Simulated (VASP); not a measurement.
# Zn2PtRh4O8 (a cell with a defect) in VASP: notebook

Runs on Zn2PtRh4O8 (a cell with a defect). Level: PBE. Tasks: single point.

Everything below comes from runs of VASP 6.6.1. Logs are shortened: lines on timing, memory, paths and dates and some standing lists are left out, and cuts for length are marked.

### Step 1. The crystal as given

The cell holds a defect, 15 atoms: a = 6.452 Å, b = 6.414 Å, c = 6.393 Å, α = 60.25°, β = 60.30°, γ = 59.84°.

The cell was built by a generator and needn't be a form met in nature.

### Step 2. Single point, PBE

Contents of INCAR:

```
PREC = Accurate
ENCUT = 520
EDIFF = 1E-6
ISMEAR = 1
SIGMA = 0.15
LREAL = Auto
LASPH = T
NELM = 100
ALGO = Fast
ISIF = 2
LWAVE = F
LCHARG = F
GGA = PE
NBANDS = 84
```

Contents of KPOINTS:

```
Automatic mesh
0
Gamma
  3 3 3
```

Contents of POSCAR:

```
Zn2PtRh4O8
1.0
   -0.0218350000      4.5423660000      4.5815240000
    4.5111650000     -0.0002430000      4.5599330000
    4.5159050000      4.5255140000     -0.0049830000
Rh O Zn Pt
4 8 2 1
Direct
    0.6292057404      0.6245322086      0.6199534460
    0.1253191410      0.6283234617      0.6115873860
    0.6347838872      0.6145969929      0.1342010212
    0.6268245515      0.1331485298      0.6249451055
    0.3767431841      0.3766959273      0.3917579543
    0.3962375647      0.8785574233      0.8591007448
    0.3867251129      0.3723347864      0.8631478045
    0.8609748325      0.3991077624      0.8831054720
    0.8593760094      0.3771486942      0.3848261834
    0.8681892313      0.8663880085      0.8669616947
    0.3971246227      0.8702760263      0.3980255267
    0.8502054931      0.8928337515      0.3959378832
    0.0095568522      1.0000170585      0.9941266967
    0.2373978807      0.2524819623      0.2558538745
    0.2215646790      0.9206062393      0.2148635145
```

Potentials or basis: VASP PAW PBE potentials, release 64 (Rh_pv, O, Zn, Pt).

Run with:

```bash
$ cat potpaw_PBE.64/Rh_pv/POTCAR potpaw_PBE.64/O/POTCAR potpaw_PBE.64/Zn/POTCAR potpaw_PBE.64/Pt/POTCAR > POTCAR
$ mpirun -np 1 vasp_std > vasp.out
```

OUTCAR:

```text
PREC = Accurate
   ENCUT = 520
   EDIFF = 1E-6
   ISMEAR = 1
   LREAL = Auto
   LASPH = T
   NELM = 100
   ISIF = 2
   GGA = PE

 ion  position               nearest neighbor table
   1  0.629  0.625  0.620-  11 2.06   9 2.18   6 2.23  12 2.25   8 2.25   7 2.26   3 3.12   4 3.14
                             2 3.19   2 3.27   4 3.27   3 3.27
   2  0.125  0.628  0.612-   5 2.14  10 2.23  12 2.24   8 2.27  15 2.29   7 2.33  11 2.37   1 3.19
                             3 3.19   4 3.20   4 3.22   1 3.27   3 3.27
   3  0.635  0.615  0.134-   8 2.11   9 2.16  10 2.23   5 2.27   6 2.33  11 2.35  15 2.37   1 3.12
                             4 3.13   2 3.19   2 3.27   1 3.27   4 3.30
   4  0.627  0.133  0.625-  12 2.12   7 2.16   9 2.18   5 2.19  10 2.20   6 2.22   3 3.13   1 3.14
                             2 3.20   2 3.22   1 3.27   3 3.30  15 3.41
   5  0.377  0.377  0.392-  14 2.09   2 2.14   4 2.19   3 2.27
   6  0.396  0.879  0.859-  13 2.04  15 2.07   4 2.22   1 2.23   3 2.33
   7  0.387  0.372  0.863-  14 2.06   4 2.16   1 2.26   2 2.33
   8  0.861  0.399  0.883-  13 2.09   3 2.11   1 2.25   2 2.27
   9  0.859  0.377  0.385-  14 1.99   3 2.16   4 2.18   1 2.18
  10  0.868  0.866  0.867-  13 2.11   4 2.20   3 2.23   2 2.23
  11  0.397  0.870  0.398-  15 1.82  14 2.02   1 2.06   3 2.35   2 2.37
  12  0.850  0.893  0.396-  13 2.11   4 2.12  15 2.14   2 2.24   1 2.25
  13  0.010  0.000  0.994-   6 2.04   8 2.09  10 2.11  12 2.11  15 2.15
  14  0.237  0.252  0.256-   9 1.99  11 2.02   7 2.06   5 2.09  15 2.33
  15  0.222  0.921  0.215-  11 1.82   6 2.07  12 2.14  13 2.15   2 2.29  14 2.33   3 2.37   4 3.41

  LATTYP: Found a triclinic cell.
 ALAT       =     6.3932542389
 B/A-ratio  =     1.4153918849
 C/A-ratio  =     1.0054563246
 COS(alpha) =     0.0014927817
 COS(beta)  =     0.4994444584
 COS(gamma) =     0.7050153928

  Lattice vectors:

 A1 = (   4.5159050000,   4.5255140000,  -0.0049830000)
 A2 = (   9.0489050000,  -0.0170950000,  -0.0265740000)
 A3 = (   0.0047400000,   4.5257570000,  -4.5649160000)

Analysis of symmetry for initial positions (statically):
=====================================================================
 Subroutine PRICEL returns:
 Original cell was already a primitive cell.

 Routine SETGRP: Setting up the symmetry group for a
 triclinic supercell.

 Subroutine GETGRP returns: Found  1 space group operations
 (whereof  1 operations were pure point group operations)
 out of a pool of  2 trial point group operations.

The static configuration has the point symmetry C_1 .

Analysis of symmetry for dynamics (positions and initial velocities):
=====================================================================
 Subroutine PRICEL returns:
 Original cell was already a primitive cell.

 Routine SETGRP: Setting up the symmetry group for a
 triclinic supercell.

 Subroutine GETGRP returns: Found  1 space group operations
 (whereof  1 operations were pure point group operations)
 out of a pool of  2 trial point group operations.

The dynamic configuration has the point symmetry C_1 .

 Subroutine INISYM returns: Found  1 space group operations
 (whereof  1 operations are pure point group operations),
 and found     1 'primitive' translations

----------------------------------------------------------------------------------------

                                     Primitive cell

  volume of cell :     187.6285

  direct lattice vectors                    reciprocal lattice vectors
    -0.021835000  4.542366000  4.581524000    -0.109983493  0.109869778  0.108813086
     4.511165000 -0.000243000  4.559933000     0.110624899 -0.110269051  0.109853814
     4.515905000  4.525514000 -0.004983000     0.110398987  0.110684545 -0.109212383

  length of vectors
     6.451660857  6.414327609  6.393254239     0.189757805  0.190958091  0.190699631

  position of ions in fractional coordinates (direct lattice)
     0.629205740  0.624532209  0.619953446
     0.125319141  0.628323462  0.611587386
     0.634783887  0.614596993  0.134201021
     0.626824552  0.133148530  0.624945105
     0.376743184  0.376695927  0.391757954
     0.396237565  0.878557423  0.859100745
     0.386725113  0.372334786  0.863147805
     0.860974832  0.399107762  0.883105472
     0.859376009  0.377148694  0.384826183
     0.868189231  0.866388009  0.866961695
     0.397124623  0.870276026  0.398025527
     0.850205493  0.892833751  0.395937883
     0.009556852  0.000017058  0.994126697
     0.237397881  0.252481962  0.255853874
     0.221564679  0.920606239  0.214863515

  ion indices of the primitive-cell ions
   primitive index   ion index
                 1           1
                 2           2
                 3           3
                 4           4
                 5           5
                 6           6
                 7           7
                 8           8
                 9           9
                10          10
                11          11
                12          12
                13          13
                14          14
                15          15

----------------------------------------------------------------------------------------

 KPOINTS: Automatic mesh

Automatic generation of k-mesh.
 Grid dimensions read from file:
 generate k-points for:    3    3    3

 Generating k-lattice:

  Cartesian coordinates                     Fractional coordinates (reciprocal lattice)
    -0.036661164  0.036623259  0.036271029     0.333333333  0.000000000  0.000000000
     0.036874966 -0.036756350  0.036617938     0.000000000  0.333333333 -0.000000000
     0.036799662  0.036894848 -0.036404128    -0.000000000  0.000000000  0.333333333

  Length of vectors
     0.063252602  0.063652697  0.063566544

  Shift w.r.t. Gamma in fractional coordinates (k-lattice)
     0.000000000  0.000000000  0.000000000

 Subroutine IBZKPT returns following result:
 ===========================================

 Found     14 irreducible k-points:

 Following reciprocal coordinates:
            Coordinates               Weight
  0.000000  0.000000  0.000000      1.000000
  0.333333 -0.000000 -0.000000      2.000000
 -0.000000  0.333333 -0.000000      2.000000
  0.333333  0.333333 -0.000000      2.000000
 -0.333333  0.333333 -0.000000      2.000000
  0.000000 -0.000000  0.333333      2.000000
  0.333333 -0.000000  0.333333      2.000000
 -0.333333 -0.000000  0.333333      2.000000
 -0.000000  0.333333  0.333333      2.000000
  0.333333  0.333333  0.333333      2.000000
 -0.333333  0.333333  0.333333      2.000000
  0.000000 -0.333333  0.333333      2.000000
  0.333333 -0.333333  0.333333      2.000000
 -0.333333 -0.333333  0.333333      2.000000
   k-points           NKPTS =     14   k-points in BZ     NKDIM =     14   number of bands    NBANDS=     84
   number of dos      NEDOS =    301   number of ions     NIONS =     15
   total plane-waves  NPLWV = 110592
   dimension x,y,z NGX =    48 NGY =   48 NGZ =   48
   dimension x,y,z NGXF=    96 NGYF=   96 NGZF=   96
   ions per type =               4   8   2   1
   NGX,Y,Z   is equivalent  to a cutoff of  12.37, 12.44, 12.48 a.u.
   NGXF,Y,Z  is equivalent  to a cutoff of  24.74, 24.88, 24.96 a.u.
 SYSTEM =  unknown system
   PREC   = accura    normal or accurate (medium, high low for compatibility)
   ISTART =      0    job   : 0-new  1-cont  2-samecut
   ICHARG =      2    charge: 1-file 2-atom 10-const
   ISPIN  =      1    spin polarized calculation?
   LNONCOLLINEAR =      F non collinear calculations
   LSORBIT =      F    spin-orbit coupling
   LASPH  =      T    aspherical Exc in radial PAW
   ENCUT  =  520.0 eV  38.22 Ry    6.18 a.u.  12.00 11.93 11.89*2*pi/ulx,y,z
   NELM   =    100;   NELMIN=  2; NELMDL= -5     # of ELM steps
   EDIFF  = 0.1E-05   stopping-criterion for ELM
   LREAL  =      T    real-space projection
   EDIFFG = 0.1E-04   stopping-criterion for IOM
   NSW    =      0    number of steps for IOM
   IBRION =     -1    ionic relax: 0-MD 1-quasi-New 2-CG
   NFREE  =      0    steps in history (QN), initial steepest desc. (CG)
   ISIF   =      2    stress and relaxation
   ISYM   =      2    0-nonsym 1-usesym 2-fastsym
   POTIM  = 0.5000    time-step for ionic-motion
   TEBEG  =    0.0;   TEEND  =   0.0 temperature during run
   PSTRESS=    0.0 pullay stress
   NELECT =     142.0000    total number of electrons
   NUPDOWN=      -1.0000    fix difference up-down
   EMIN   =  10.00;   EMAX   =-10.00  energy-range for DOS
   EFERMI =   0.00;   METHOD = LEGACY
   ISMEAR =     1;   SIGMA  =   0.15  broadening in eV -4-tet -1-fermi 0-gaus
   EFERMI_NEDOS =   21; number of points for ismear=-14 and -15
   IALGO  =     68    algorithm
   IMIX   =      4    mixing-type and parameters
     AMIX     =   0.40;   BMIX     =  1.00
     AMIX_MAG =   1.60;   BMIX_MAG =  1.00
  volume/ion in A,a.u.               =      12.51        84.41
  Fermi-wavevector in a.u.,A,eV,Ry     =   1.491894  2.819271 30.283140  2.225748
  Thomas-Fermi vector in A             =   2.604491
   LORBIT       =      0    0 simple, 1 ext, 2 COOP (PROOUT), +10 PAW based schemes
   GGA     = PE    functional components
   LHFCALC =     F    Hartree Fock is set to
   AEXX    =    0.0000 exact exchange contribution
   IVDW    =     0    specifies the selected vdW correction
   LEPSILON=     F    determine dielectric tensor
   LRPA    =     F    only Hartree local field effects (RPA)
 non-spin polarized calculation
 RMM-DIIS sequential band-by-band and
 Methfessel and Paxton  Order N= 1 SIGMA  =   0.15
  energy-cutoff  :      520.00
  volume of cell :      187.63
 maximum number of plane-waves:      5071
   NGX = 23   NGY = 23   NGZ = 23

 number of electron     142.0000009 magnetization

 Free energy of the ion-electron system (eV)
  ---------------------------------------------------
  ext. energy  EPLUGINS =         0.00000000
  ---------------------------------------------------
  free energy    TOTEN  =       -79.16933559 eV

  energy without entropy =      -79.16903533  energy(sigma->0) =      -79.16923551

 E-fermi :   5.5874     XC(G=0): -11.4173

 val. band max:        5.5830598598   @ k =   0.3333  -0.0000  -0.0000
 cond. band min:       5.6182913417   @ k =   0.3333  -0.3333   0.3333
 fundamental gap:      0.0352314820
 Fermi energy:         5.5874116689

 k-point     1 :       0.0000    0.0000    0.0000
  band No.  band energies     occupation
      1     -41.6551      2.00000
      2     -41.5277      2.00000
      3     -41.2987      2.00000
      4     -41.2605      2.00000
      5     -41.2469      2.00000
      6     -41.2236      2.00000
[... 75 lines left out ...]
     82       9.9360      0.00000
     83      10.6873      0.00000

 k-point     2 :       0.3333   -0.0000   -0.0000
  band No.  band energies     occupation
      1     -41.6545      2.00000
      2     -41.5274      2.00000
      3     -41.2940      2.00000
      4     -41.2533      2.00000
      5     -41.2467      2.00000
      6     -41.2236      2.00000
[... 75 lines left out ...]
     82      10.2332      0.00000
     83      10.6763      0.00000
[... 944 lines left out ...]
     82       9.9964      0.00000
     83      11.6379      0.00000

 k-point    14 :      -0.3333   -0.3333    0.3333
  band No.  band energies     occupation
      1     -41.6541      2.00000
      2     -41.5279      2.00000
      3     -41.2884      2.00000
      4     -41.2606      2.00000
      5     -41.2446      2.00000
      6     -41.2224      2.00000
[... 75 lines left out ...]
     82       9.8953      0.00000
     83      11.3602      0.00000
 [bands above 83 left out]

------------------------ aborting loop because EDIFF is reached ----------------------------------------

  FORCE on cell =-STRESS in cart. coord.  units (eV):
  Direction    XX          YY          ZZ          XY          YZ          ZX
  --------------------------------------------------------------------------------------
  -------------------------------------------------------------------------------------
  Total        1.2235468     11.3236388      2.3038416      1.7194505      1.3951855     -1.6308356
  in kB       10.4479796     96.6936042     19.6727175     14.6825473     11.9136184    -13.9258567
  external PRESSURE =      42.2714338 kB  Pullay stress =       0.0000000 kB

 VOLUME and BASIS-vectors are now :
 -----------------------------------------------------------------------------
  energy-cutoff  :      520.00
  volume of cell :      187.63
      direct lattice vectors                 reciprocal lattice vectors
    -0.021835000  4.542366000  4.581524000    -0.109983493  0.109869778  0.108813086
     4.511165000 -0.000243000  4.559933000     0.110624899 -0.110269051  0.109853814
     4.515905000  4.525514000 -0.004983000     0.110398987  0.110684545 -0.109212383

 POSITION                                       TOTAL-FORCE (eV/Angst)
 -----------------------------------------------------------------------------------
      5.60328      5.66354      5.72746         0.287497      1.127240     -0.368420
      5.59361      3.33684      3.43622         1.397434      2.844192     -6.012987
      3.36473      3.49060      5.71013        -3.969459      1.928316      1.004194
      3.40916      5.67543      3.47585        -0.140504     -0.004533     -0.674397
      3.46025      3.48412      3.44181         0.742513      0.754472      0.926793
      7.83428      5.68752      5.81725        -1.860089     -0.017085      1.923495
      5.56911      5.66274      3.46531        -0.832956     -1.378215      1.386019
      5.76966      7.90727      5.76008         0.495963     -0.689577      0.768561
      3.42045      5.64504      5.65511         1.393593     -1.216170     -1.125722
      7.80458      7.86687      7.92398        -0.682907     -0.697763     -0.440354
      5.71473      3.60494      5.78585         1.686946      5.604662      2.159336
      5.79717      5.65355      7.96453         1.282253      0.549339     -1.742541
      4.48925      4.54235      0.03891        -1.590292     -6.529088     -1.975576
      2.28922      2.23616      2.23767         1.949604      0.015212      2.603664
      5.11847      1.97857      5.21194        -0.159596     -2.291004      1.567935
 -----------------------------------------------------------------------------------
    total drift:                               -0.001527      0.004038     -0.006049

  FREE ENERGIE OF THE ION-ELECTRON SYSTEM (eV)
  ---------------------------------------------------
  free  energy   TOTEN  =       -79.1693355937 eV

  energy  without entropy=      -79.1690353321  energy(sigma->0) =      -79.16923551
```

It took 9.1 min on 1 thread of Intel Xeon Platinum 8488C (Sapphire Rapids), shared host; peak memory 0.42 GiB.

Results:

| Property | Result |
| --- | --- |
| Free energy | -79.1693 eV |
| Pressure | 4.2 GPa |
| Largest force | 7.004 eV/Å |
| Band gap on the k mesh | 0.04 eV, indirect (least direct gap 0.09 eV) |

Forces on the atoms (eV/Å):
```
Rh   0.287  1.127 -0.368
Rh   1.397  2.844 -6.013
Rh  -3.969  1.928  1.004
Rh  -0.141 -0.005 -0.674
O    0.743  0.754  0.927
O   -1.860 -0.017  1.923
O   -0.833 -1.378  1.386
O    0.496 -0.690  0.769
O    1.394 -1.216 -1.126
O   -0.683 -0.698 -0.440
O    1.687  5.605  2.159
O    1.282  0.549 -1.743
Zn  -1.590 -6.529 -1.976
Zn   1.950  0.015  2.604
Pt  -0.160 -2.291  1.568
```

Stress tensor (GPa, compression positive):
```
 1.04  1.47 -1.39
 1.47  9.67  1.19
-1.39  1.19  1.97
```

Levels at points of the mesh, in eV from the valence-band top:
```tsv
k point	band 67	band 68	band 69	band 70	band 71	band 72	band 73	band 74	band 75	band 76
(0.00, 0.00, 0.00)	-0.79	-0.67	-0.62	-0.52	-0.22	0.35	0.45	0.62	0.78	1.01
```

Caveat: spin-orbit coupling is left out, which moves the levels of the heavy elements.

(Continued in part 2 of 2.)
